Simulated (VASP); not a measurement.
Method: PBEsol GGA, VASP's PBE PAW potentials (set 64) (plane waves; VASP).

Input for VASP

File KPOINTS:
```
K-points
0
gamma
 7 7 5
```

File POSCAR:
```
Se
1
    1.8306600210    -3.1707961408     0.0000000000
    1.8306600210     3.1707961408     0.0000000000
    0.0000000000     0.0000000000     5.1465617495
Se
3
Direct
  0.0000000000   0.2808721483   0.6666670000
  0.7191278517   0.7191278517   0.0000000000
  0.2808721483   0.0000000000   0.3333330000
```

### INCAR
```
! general
SYSTEM  = Se
PREC    = Accurate
ENCUT   = 500
LREAL   = .FALSE.
LASPH   = .TRUE.

! electronic loop
EDIFF   = 1E-6
NELM    = 100
ALGO    = Normal
LMAXMIX = 4

! smearing
ISMEAR  = 0
SIGMA   = 0.05

! functional
GGA     = PS

! ions
IBRION  = 2
NSW     = 40
ISIF    = 3
EDIFFG  = -0.02
PSTRESS = 200

! output
LWAVE   = .FALSE.
LCHARG  = .FALSE.
```

POTCAR, in this order: Se (PBE.64 set). Program: vasp_std.

The resulting files:

OSZICAR:
```
       N       E                     dE             d eps       ncg     rms          rms(c)
DAV:   1     0.824582336902E+02    0.82458E+02   -0.76288E+03   832   0.116E+03
DAV:   2    -0.603150992814E+01   -0.88490E+02   -0.84744E+02  1143   0.184E+02
DAV:   3    -0.112578378941E+02   -0.52263E+01   -0.51773E+01  1007   0.500E+01
DAV:   4    -0.113019888606E+02   -0.44151E-01   -0.44095E-01   912   0.528E+00
DAV:   5    -0.113022980817E+02   -0.30922E-03   -0.30919E-03  1002   0.411E-01    0.862E+00
DAV:   6    -0.112734345136E+02    0.28864E-01   -0.17755E-02   907   0.981E-01    0.524E+00
DAV:   7    -0.112633977553E+02    0.10037E-01   -0.32963E-02   907   0.132E+00    0.140E-01
DAV:   8    -0.112629195396E+02    0.47822E-03   -0.48184E-03   867   0.511E-01    0.911E-02
DAV:   9    -0.112629392270E+02   -0.19687E-04   -0.13010E-04   967   0.877E-02    0.300E-02
DAV:  10    -0.112629396232E+02   -0.39618E-06   -0.10242E-05   947   0.253E-02    0.432E-03
DAV:  11    -0.112629394370E+02    0.18619E-06   -0.24872E-06   556   0.116E-02
   1 F= -.38045919E+01 E0= -.38045919E+01  d E =-.380459E+01
       N       E                     dE             d eps       ncg     rms          rms(c)
DAV:   1    -0.110960541719E+02    0.16689E+00   -0.40137E+01   847   0.439E+01    0.788E+00
DAV:   2    -0.101406280833E+02    0.95543E+00   -0.12927E+00   922   0.818E+00    0.392E+00
DAV:   3    -0.975780031956E+01    0.38283E+00   -0.99450E-01   877   0.606E+00    0.896E-01
DAV:   4    -0.975977609762E+01   -0.19758E-02   -0.14785E-02   997   0.930E-01    0.433E-01
DAV:   5    -0.975984330519E+01   -0.67208E-04   -0.19995E-03  1002   0.316E-01    0.448E-02
DAV:   6    -0.975983866131E+01    0.46439E-05   -0.69656E-05   922   0.666E-02    0.279E-02
DAV:   7    -0.975983366418E+01    0.49971E-05   -0.12047E-05  1022   0.253E-02    0.826E-03
DAV:   8    -0.975983295265E+01    0.71153E-06   -0.24133E-06   703   0.112E-02
   2 F= -.35674880E+01 E0= -.35674880E+01  d E =0.237104E+00
       N       E                     dE             d eps       ncg     rms          rms(c)
DAV:   1    -0.113922934706E+02   -0.16325E+01   -0.13692E+01   872   0.231E+01    0.426E+00
DAV:   2    -0.110354245418E+02    0.35687E+00   -0.46646E-01   852   0.493E+00    0.220E+00
DAV:   3    -0.108946339752E+02    0.14079E+00   -0.39875E-01   852   0.377E+00    0.700E-01
DAV:   4    -0.108950892314E+02   -0.45526E-03   -0.49755E-03   972   0.530E-01    0.521E-01
DAV:   5    -0.108952189226E+02   -0.12969E-03   -0.48366E-04   902   0.164E-01    0.167E-01
DAV:   6    -0.108952296155E+02   -0.10693E-04   -0.92996E-05   962   0.704E-02    0.328E-02
DAV:   7    -0.108952282807E+02    0.13348E-05   -0.40707E-06   877   0.158E-02    0.187E-02
DAV:   8    -0.108952282408E+02    0.39876E-07   -0.93738E-07   421   0.683E-03
   3 F= -.39429871E+01 E0= -.39429871E+01  d E =-.138395E+00
       N       E                     dE             d eps       ncg     rms          rms(c)
DAV:   1    -0.108812606624E+02    0.13968E-01   -0.45995E-03   837   0.438E-01    0.756E-02
DAV:   2    -0.108811442608E+02    0.11640E-03   -0.15510E-04   867   0.888E-02    0.384E-02
DAV:   3    -0.108810998122E+02    0.44449E-04   -0.12964E-04   832   0.677E-02    0.102E-02
DAV:   4    -0.108811001143E+02   -0.30201E-06   -0.16988E-06   784   0.999E-03
   4 F= -.39431311E+01 E0= -.39431311E+01  d E =-.138539E+00
       N       E                     dE             d eps       ncg     rms          rms(c)
DAV:   1    -0.108530349212E+02    0.28065E-01   -0.11455E+00   832   0.675E+00    0.641E-01
DAV:   2    -0.108536969378E+02   -0.66202E-03   -0.53760E-02  1007   0.164E+00    0.234E-01
DAV:   3    -0.108520656870E+02    0.16313E-02   -0.21535E-03   877   0.305E-01    0.106E-01
DAV:   4    -0.108518234352E+02    0.24225E-03   -0.82823E-04   957   0.183E-01    0.372E-02
DAV:   5    -0.108518266989E+02   -0.32637E-05   -0.33997E-05   892   0.440E-02    0.903E-03
DAV:   6    -0.108518269231E+02   -0.22416E-06   -0.25315E-06   884   0.120E-02
   5 F= -.39655615E+01 E0= -.39655615E+01  d E =-.224304E-01
       N       E                     dE             d eps       ncg     rms          rms(c)
DAV:   1    -0.107737742406E+02    0.78052E-01   -0.37544E+00   832   0.123E+01    0.114E+00
DAV:   2    -0.107751723698E+02   -0.13981E-02   -0.17587E-01  1007   0.296E+00    0.428E-01
DAV:   3    -0.107695815026E+02    0.55909E-02   -0.74808E-03   872   0.565E-01    0.183E-01
DAV:   4    -0.107688415381E+02    0.73996E-03   -0.25147E-03   962   0.320E-01    0.680E-02
DAV:   5    -0.107688533889E+02   -0.11851E-04   -0.10424E-04   917   0.775E-02    0.140E-02
DAV:   6    -0.107688538603E+02   -0.47141E-06   -0.76389E-06   987   0.211E-02
   6 F= -.39794699E+01 E0= -.39794699E+01  d E =-.363389E-01
       N       E                     dE             d eps       ncg     rms          rms(c)
DAV:   1    -0.107790631248E+02   -0.10210E-01   -0.37929E-02   832   0.123E+00    0.116E-01
DAV:   2    -0.107790783404E+02   -0.15216E-04   -0.17602E-03  1007   0.296E-01    0.448E-02
DAV:   3    -0.107790209880E+02    0.57352E-04   -0.71294E-05   882   0.548E-02    0.200E-02
DAV:   4    -0.107790118321E+02    0.91559E-05   -0.27676E-05   947   0.331E-02    0.663E-03
DAV:   5    -0.107790120236E+02   -0.19149E-06   -0.97075E-07   476   0.766E-03
   7 F= -.39796551E+01 E0= -.39796551E+01  d E =-.365240E-01
       N       E                     dE             d eps       ncg     rms          rms(c)
DAV:   1    -0.108246613772E+02   -0.45650E-01   -0.88157E-02   837   0.193E+00    0.236E-01
DAV:   2    -0.108235932912E+02    0.10681E-02   -0.35646E-03   972   0.430E-01    0.129E-01
DAV:   3    -0.108230838110E+02    0.50948E-03   -0.11638E-03   872   0.207E-01    0.326E-02
DAV:   4    -0.108230827748E+02    0.10362E-05   -0.22025E-05   987   0.341E-02    0.175E-02
DAV:   5    -0.108230828081E+02   -0.33351E-07   -0.13127E-06   481   0.889E-03
   8 F= -.39800359E+01 E0= -.39800359E+01  d E =-.380791E-03
       N       E                     dE             d eps       ncg     rms          rms(c)
DAV:   1    -0.108074410593E+02    0.15642E-01   -0.11915E-02   837   0.710E-01    0.868E-02
DAV:   2    -0.108072991250E+02    0.14193E-03   -0.47841E-04   967   0.157E-01    0.472E-02
DAV:   3    -0.108072332945E+02    0.65831E-04   -0.15519E-04   877   0.754E-02    0.118E-02
DAV:   4    -0.108072335211E+02   -0.22667E-06   -0.29453E-06   939   0.125E-02
   9 F= -.39802217E+01 E0= -.39802217E+01  d E =-.566636E-03
       N       E                     dE             d eps       ncg     rms          rms(c)
DAV:   1    -0.107996088435E+02    0.76245E-02   -0.46900E-02   832   0.141E+00    0.112E-01
DAV:   2    -0.107996773842E+02   -0.68541E-04   -0.20609E-03   997   0.317E-01    0.596E-02
DAV:   3    -0.107996325771E+02    0.44807E-04   -0.51457E-05   933   0.513E-02    0.228E-02
DAV:   4    -0.107996274138E+02    0.51633E-05   -0.13083E-05   972   0.252E-02    0.474E-03
DAV:   5    -0.107996274749E+02   -0.61111E-07   -0.60142E-07   441   0.584E-03
  10 F= -.39808645E+01 E0= -.39808645E+01  d E =-.642814E-03
```

### OUTCAR
```
------------------------ aborting loop because EDIFF is reached ----------------------------------------
  FORCE on cell =-STRESS in cart. coord.  units (eV):
  Direction    XX          YY          ZZ          XY          YZ          ZX
  --------------------------------------------------------------------------------------
  Total        6.7877842      6.7877839      6.7624110      0.0000000     -0.0000000      0.0000000
  in kB      199.0913674    199.0913593    198.3471497      0.0000000     -0.0000000      0.0000000
  external PRESSURE =      -1.1567079 kB  Pullay stress =     200.0000000 kB
  volume of cell :       54.62
      direct lattice vectors                 reciprocal lattice vectors
     1.754382479 -3.038679528  0.000000000     0.285000566 -0.164545157 -0.000000000
     1.754382479  3.038679528 -0.000000000     0.285000566  0.164545157  0.000000000
     0.000000000 -0.000000000  5.123267150     0.000000000  0.000000000  0.195187948
 POSITION                                       TOTAL-FORCE (eV/Angst)
 -----------------------------------------------------------------------------------
      2.26894     -2.14744      3.41551         0.009680      0.016767     -0.000000
      2.47965     -0.00000      0.00000        -0.019361      0.000000      0.000000
      2.26894      2.14744      1.70775         0.009680     -0.016767      0.000000
 -----------------------------------------------------------------------------------
    total drift:                               -0.000244     -0.000425      0.000013
  FREE ENERGIE OF THE ION-ELECTRON SYSTEM (eV)
  ---------------------------------------------------
  free  energy   TOTEN  =       -10.7996274749 eV

  energy  without entropy=      -10.7996274748  energy(sigma->0) =      -10.79962747
  enthalpy is  TOTEN    =        -3.9808645222 eV   P V=        6.8187629527

 reached required accuracy - stopping structural energy minimisation
```
(Selected blocks of OUTCAR.)

**CONTCAR**
```
Se
   1.00000000000000
     1.7543824794210550   -3.0386795278490673    0.0000000000000000
     1.7543824794210550    3.0386795278490673   -0.0000000000000000
     0.0000000000000000   -0.0000000000000000    5.1232671501398208
  Se
     3
Direct
     0.9999999999953713    0.2932993512380349    0.6666669999999968
     0.7067006487665939    0.7067006487665939    0.0000000000000000
     0.2932993512380349    0.9999999999953713    0.3333330000000032
```

Energy and stress use the plane-wave basis of the starting cell. Without a dispersion term in the relaxation, distances and binding between the weakly bound layers, chains or molecules are unreliable, and so is what depends on them.

The compound is Se in the trig structure. This run relaxes it under an external pressure of 20 GPa. Symmetry was kept, so distortions that lower it aren't found.
